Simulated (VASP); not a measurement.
VASP runs on TlBr (space group Fm-3m) share one base input (LDA (Ceperley-Alder, Perdew-Zunger), plane waves, VASP's LDA PAW potentials (set 64)) and change the settings named in each case.

### KPOINTS
```
Automatic mesh
0
Gamma
6 6 6
0 0 0
```

INCAR:
```
! general
SYSTEM =TlBr
PREC   =Accurate
ENCUT  =300
LREAL  =.False.
LASPH  =.True.

! electronic loop
EDIFF  =1E-6
NELM   =100
ALGO   =Normal
LMAXMIX=4

! smearing
ISMEAR =0
SIGMA  =0.01

! ions
ISIF   =2

! output
LWAVE  =.False.
LCHARG =.False.
```

### POSCAR
```
TlBr
1
    0.0000000000     3.3420400000     3.3420400000
    3.3420400000     0.0000000000     3.3420400000
    3.3420400000     3.3420400000     0.0000000000
Tl Br
1 1
Direct
  0.0000000000   0.0000000000   0.0000000000
  0.5000000000   0.5000000000   0.5000000000
```

POTCAR, in this order: Tl_d Br (LDA.64 set). Program: vasp_std.

```csv
change,E(σ→0) (eV/atom),pressure (GPa),gap on the mesh (eV)
base run,-3.2269,-2.51,1.93
"GGA = PS, POTCAR Tl_d Br (PBE.64 set)",-3.0123,-1.24,2.05
"GGA_COMPAT = .FALSE., LNONCOLLINEAR = .TRUE., LSORBIT = .TRUE., MAGMOM = 0.0 0.0 0.0 0.0 0.0 0.0, program vasp_ncl",-3.3397,-2.65,1.75
KPOINTS 4×4×4 Γ-centred mesh,-3.2252,-2.50,1.93
```
 Energies of different potentials or functionals have different zeros.  Unless said otherwise, spin-orbit coupling is left out, though it shifts the bands of the heavy elements here. At 300 eV the pressure can carry a Pulay error.

Left out are runs that ran out of time, are held back, or changed the cell or the kind of run, fixed moments of cells without a moment, rows past the twelfth, gaps on odd meshes, pressures of charged cells and columns that move by less than the noise.

The structure comes from a computed database's TlBr entry (Fm-3m); how it stands against other phases isn't given here. The cell was not relaxed at this level.
